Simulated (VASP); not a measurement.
A convergence study with VASP on VC (rock salt): a few settings are varied, all else stays as given below, so the limit is that of these other settings.

```xyz
2
Lattice="0.0000 2.0800 2.0800 2.0800 0.0000 2.0800 2.0800 2.0800 0.0000" Properties=species:S:1:pos:R:3 pbc="T T T"
V      0.0000     0.0000     0.0000
C      2.0800     2.0800     2.0800
```

All values below come from PBE GGA, VASP's PBE PAW potentials (set 64) (plane waves; VASP). The last row used: 700 eV cut-off, 23×23×23 Γ-centred mesh, second-order Methfessel-Paxton smearing of 0.40 eV, potentials V_sv C.

```json
[
 {"setting": "ISMEAR = -1, SIGMA = 0.01, 8×8×8 mesh", "E (eV/atom)": "-9.5296", "pressure (GPa)": "-0.61", "irreducible k-points": "29"},
 {"setting": "ISMEAR = -1, SIGMA = 0.2, 8×8×8 mesh", "E (eV/atom)": "-9.5361", "pressure (GPa)": "0.35", "irreducible k-points": "29"},
 {"setting": "ISMEAR = 0, SIGMA = 0.01, 8×8×8 mesh", "E (eV/atom)": "-9.5295", "pressure (GPa)": "-0.54", "irreducible k-points": "29"},
 {"setting": "ISMEAR = 0, SIGMA = 0.2, 8×8×8 mesh", "E (eV/atom)": "-9.5317", "pressure (GPa)": "-0.35", "irreducible k-points": "29"},
 {"setting": "ISMEAR = 1, SIGMA = 0.01, 8×8×8 mesh", "E (eV/atom)": "-9.5295", "pressure (GPa)": "-0.53", "irreducible k-points": "29"},
 {"setting": "ISMEAR = 1, SIGMA = 0.2, 8×8×8 mesh", "E (eV/atom)": "-9.5308", "pressure (GPa)": "-0.44", "irreducible k-points": "29"},
 {"setting": "ISMEAR = 2, SIGMA = 0.01, 8×8×8 mesh", "E (eV/atom)": "-9.5295", "pressure (GPa)": "-0.53", "irreducible k-points": "29"},
 {"setting": "ISMEAR = 2, SIGMA = 0.2, 8×8×8 mesh", "E (eV/atom)": "-9.5306", "pressure (GPa)": "-0.52", "irreducible k-points": "29"},
 {"setting": "ISMEAR = -1, SIGMA = 0.05, 17×17×17 mesh", "E (eV/atom)": "-9.5393", "pressure (GPa)": "-0.73", "irreducible k-points": "165"},
 {"setting": "ISMEAR = -1, SIGMA = 0.2, 17×17×17 mesh", "E (eV/atom)": "-9.5390", "pressure (GPa)": "0.24", "irreducible k-points": "165"},
 {"setting": "ISMEAR = 0, SIGMA = 0.05, 17×17×17 mesh", "E (eV/atom)": "-9.5394", "pressure (GPa)": "-0.77", "irreducible k-points": "165"},
 {"setting": "ISMEAR = 0, SIGMA = 0.2, 17×17×17 mesh", "E (eV/atom)": "-9.5393", "pressure (GPa)": "-0.63", "irreducible k-points": "165"},
 {"setting": "ISMEAR = 1, SIGMA = 0.05, 17×17×17 mesh", "E (eV/atom)": "-9.5394", "pressure (GPa)": "-0.78", "irreducible k-points": "165"},
 {"setting": "ISMEAR = 1, SIGMA = 0.2, 17×17×17 mesh", "E (eV/atom)": "-9.5393", "pressure (GPa)": "-0.79", "irreducible k-points": "165"},
 {"setting": "ISMEAR = 2, SIGMA = 0.05, 17×17×17 mesh", "E (eV/atom)": "-9.5394", "pressure (GPa)": "-0.78", "irreducible k-points": "165"},
 {"setting": "ISMEAR = 2, SIGMA = 0.2, 17×17×17 mesh", "E (eV/atom)": "-9.5393", "pressure (GPa)": "-0.79", "irreducible k-points": "165"},
 {"setting": "ISMEAR = -1, SIGMA = 0.05, 23×23×23 mesh", "E (eV/atom)": "-9.5390", "pressure (GPa)": "-0.71", "irreducible k-points": "364"},
 {"setting": "ISMEAR = -1, SIGMA = 0.4, 23×23×23 mesh", "E (eV/atom)": "-9.5414", "pressure (GPa)": "3.11", "irreducible k-points": "364"},
 {"setting": "ISMEAR = 0, SIGMA = 0.05, 23×23×23 mesh", "E (eV/atom)": "-9.5389", "pressure (GPa)": "-0.77", "irreducible k-points": "364"},
 {"setting": "ISMEAR = 0, SIGMA = 0.4, 23×23×23 mesh", "E (eV/atom)": "-9.5392", "pressure (GPa)": "-0.17", "irreducible k-points": "364"},
 {"setting": "ISMEAR = 1, SIGMA = 0.05, 23×23×23 mesh", "E (eV/atom)": "-9.5388", "pressure (GPa)": "-0.78", "irreducible k-points": "364"},
 {"setting": "ISMEAR = 1, SIGMA = 0.4, 23×23×23 mesh", "E (eV/atom)": "-9.5393", "pressure (GPa)": "-0.80", "irreducible k-points": "364"},
 {"setting": "ISMEAR = 2, SIGMA = 0.05, 23×23×23 mesh", "E (eV/atom)": "-9.5388", "pressure (GPa)": "-0.78", "irreducible k-points": "364"},
 {"setting": "ISMEAR = 2, SIGMA = 0.4, 23×23×23 mesh", "E (eV/atom)": "-9.5391", "pressure (GPa)": "-0.77", "irreducible k-points": "364"}
]
```

E is the energy extrapolated to zero smearing, while the pressure belongs to the smeared free energy and isn't extrapolated. ISMEAR = -1 is Fermi-Dirac smearing, 0 Gaussian, and 1 and 2 Methfessel-Paxton of that order.

VASP warned of too few bands at ISMEAR = -1, SIGMA = 0.4, 23×23×23 mesh.

Left out are rungs that failed or repeat a setting and relaxations that didn't move; long series are thinned to 24 rows.

The compound is VC in the rock salt structure. The cell was not relaxed at this level. The run is not spin-polarised, so no magnetic state was tried. The electron count is odd and the run is not spin-polarised, which forces a metal.
